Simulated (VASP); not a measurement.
Wanted: the native input for a VASP 6.6.1 run.

- Task: band structure
- Functional: PBE
- Potentials or basis: VASP PAW PBE potentials, release 64 (Zr_sv, Ta_pv, O)
- Cutoff: 520 eV
- k mesh: 4 × 4 × 4
- Occupations: gaussian, width 0.1 eV
- Spin: spin-orbit coupling, no magnetisation
- Further INCAR settings: ALGO = Fast; EDIFF = 1e-06; NBANDS = 116

The system is ZrTaO4.

```xyz
12
Lattice="5.1279 0.0000 0.0000 0.0000 5.1412 0.0000 -1.1225 0.0000 5.2320" Properties=species:S:1:pos:R:3 pbc="T T T"
Zr    0.9283    0.2432    2.3851
Zr    3.0771    2.8138    2.8469
Ta    3.6429    4.8718    0.2112
Ta    0.3624    2.3012    5.0207
O    -0.2910    1.7388    3.1855
O     4.2964    4.3094    2.0465
O     2.5906    1.2809    1.3540
O     1.4147    3.8515    3.8780
O     3.8141    3.4551    4.7641
O     0.1912    0.8845    0.4679
O     2.0216    1.2634    4.0617
O     1.9837    3.8340    1.1703
```

The cell was built by a generator and needn't be a form met in nature.

The input as run:

POSCAR

```
ZrTaO4
1.0
    5.1278800000      0.0000000000      0.0000000000
    0.0000000000      5.1412100000      0.0000000000
   -1.1225380000      0.0000000000      5.2319850000
Zr Ta O
2 2 8
Direct
    0.2808190000      0.0472960000      0.4558710000
    0.7191810000      0.5472960000      0.5441290000
    0.7192520000      0.9476000000      0.0403740000
    0.2807480000      0.4476000000      0.9596260000
    0.0765240000      0.3381990000      0.6088450000
    0.9234760000      0.8381990000      0.3911550000
    0.5618590000      0.2491380000      0.2587900000
    0.4381410000      0.7491380000      0.7412100000
    0.9431320000      0.6720320000      0.9105670000
    0.0568680000      0.1720320000      0.0894330000
    0.5641810000      0.2457340000      0.7763260000
    0.4358190000      0.7457340000      0.2236740000
```

INCAR.step1

```
  PREC = Accurate
  ENCUT = 520
  EDIFF = 1E-6
  ISMEAR = 0
  SIGMA = 0.1
  LREAL = F
  LASPH = T
  NELM = 80
  ALGO = Fast
  ISIF = 2
  LWAVE = F
  LCHARG = T
  LNONCOLLINEAR = T
  MAGMOM = 0 0 0 0 0 0 0 0 0 0 0 0 0 0 0 0 0 0 0 0 0 0 0 0 0 0 0 0 0 0 0 0 0 0 0 0
  LORBIT = 11
  LSORBIT = T
  GGA_COMPAT = F
  LMAXMIX = 4
  GGA = PE
  NBANDS = 116
  KPAR = 8
```

KPOINTS.step1

```
Automatic mesh
0
Gamma
  4 4 4
```

INCAR.step2

```
  PREC = Accurate
  ENCUT = 520
  EDIFF = 1E-6
  ISMEAR = 0
  SIGMA = 0.05
  LREAL = F
  LASPH = T
  NELM = 80
  ALGO = Fast
  ISIF = 2
  LWAVE = F
  LCHARG = F
  LNONCOLLINEAR = T
  MAGMOM = 0 0 0 0 0 0 0 0 0 0 0 0 0 0 0 0 0 0 0 0 0 0 0 0 0 0 0 0 0 0 0 0 0 0 0 0
  LORBIT = 11
  LSORBIT = T
  GGA_COMPAT = F
  LMAXMIX = 4
  GGA = PE
  NBANDS = 116
  KPAR = 8
  ICHARG = 11
```

KPOINTS.step2

```
path GYHCEM1AXH1,MDZ,YD
20
line-mode
reciprocal
 0.0000000000  0.0000000000  0.0000000000  G
 0.0000000000  0.0000000000  0.5000000000  Y

 0.0000000000  0.0000000000  0.5000000000  Y
-0.4178745655  0.0000000000  0.5914764150  H

-0.4178745655  0.0000000000  0.5914764150  H
-0.5000000000  0.0000000000  0.5000000000  C

-0.5000000000  0.0000000000  0.5000000000  C
-0.5000000000  0.5000000000  0.5000000000  E

-0.5000000000  0.5000000000  0.5000000000  E
-0.5821254345  0.5000000000  0.4085235850  M1

-0.5821254345  0.5000000000  0.4085235850  M1
-0.5000000000  0.5000000000  0.0000000000  A

-0.5000000000  0.5000000000  0.0000000000  A
-0.5000000000  0.0000000000  0.0000000000  X

-0.5000000000  0.0000000000  0.0000000000  X
-0.5821254345  0.0000000000  0.4085235850  H1

-0.4178745655  0.5000000000  0.5914764150  M
 0.0000000000  0.5000000000  0.5000000000  D

 0.0000000000  0.5000000000  0.5000000000  D
 0.0000000000  0.5000000000  0.0000000000  Z

 0.0000000000  0.0000000000  0.5000000000  Y
 0.0000000000  0.5000000000  0.5000000000  D
```

Potentials or basis: VASP PAW PBE potentials, release 64 (Zr_sv, Ta_pv, O).

Launch:

```console
$ cat potpaw_PBE.64/Zr_sv/POTCAR potpaw_PBE.64/Ta_pv/POTCAR potpaw_PBE.64/O/POTCAR > POTCAR
$ cp INCAR.step1 INCAR
$ cp KPOINTS.step1 KPOINTS
$ mpirun -np 8 vasp_ncl > vasp.out
$ cp INCAR.step2 INCAR
$ cp KPOINTS.step2 KPOINTS
$ mpirun -np 8 vasp_ncl > vasp.out
```

Wall time 20 min on 8 MPI ranks on AMD EPYC 9R45 96-Core Processor (Zen 5), with other jobs on the host, peak memory 3.7 GiB a rank.
